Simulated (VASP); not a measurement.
Level of theory: PBE GGA, VASP's PBE PAW potentials (set 64) (plane waves; VASP).

VASP input:

**POSCAR**
```
MoSe2 monolayer
1.0
  3.3227726057   0.0000000000   0.0000000000
 -1.6613863029   2.8776059209   0.0000000000
  0.0000000000   0.0000000000  22.0585225694
Mo Se
1 2
Cartesian
  1.6613879642   0.9592010144  11.0292612847
 -0.0000016614   1.9184049065  12.9320956171
 -0.0000016614   1.9184049065   9.1264269523
```

### KPOINTS
```
Automatic mesh
0
Gamma
12 12 1
0 0 0
```

### INCAR
```
! general
SYSTEM  = MoSe2 monolayer
PREC    = Normal
ENCUT   = 400
LREAL   = .False.
LASPH   = .True.

! electronic loop
EDIFF   = 1E-5
NELM    = 100
NELMIN  = 4
ALGO    = Normal
LMAXMIX = 4

! smearing
ISMEAR  = 0
SIGMA   = 0.05

! functional
GGA     = PE

! ions
IBRION  = 2
NSW     = 50
ISIF    = 4
EDIFFG  = -0.03

! output
LWAVE   = .True.
LCHARG  = .False.
```

POTCAR, in this order: Mo_sv Se (PBE.64 set). Program: vasp_std.

**Question.** What does the run give for the energy per atom (σ→0), band gap (on the k-mesh)?

**Answer.** 
energy per atom (σ→0): -6662 meV/atom
band gap (on the k-mesh): 1.45 eV

**OSZICAR**
```
...
DAV:   8    -0.199862259273E+02   -0.33502E-03   -0.17693E-04   751   0.580E-02    0.147E-02
DAV:   9    -0.199866359111E+02   -0.40998E-03   -0.18389E-04   769   0.461E-02    0.500E-03
DAV:  10    -0.199866990349E+02   -0.63124E-04   -0.88226E-06   633   0.110E-02    0.426E-03
DAV:  11    -0.199867823969E+02   -0.83362E-04   -0.14891E-05   639   0.148E-02    0.157E-03
DAV:  12    -0.199867955547E+02   -0.13158E-04   -0.45481E-07   399   0.467E-03    0.921E-04
DAV:  13    -0.199868060172E+02   -0.10463E-04   -0.79169E-07   497   0.411E-03    0.481E-04
DAV:  14    -0.199868066441E+02   -0.62690E-06   -0.26402E-08   323   0.119E-03
   9 F= -.19986807E+02 E0= -.19986807E+02  d E =-.151765E-01
```

The cell is a sheet with vacuum, built from MoSe2 (2H layered).
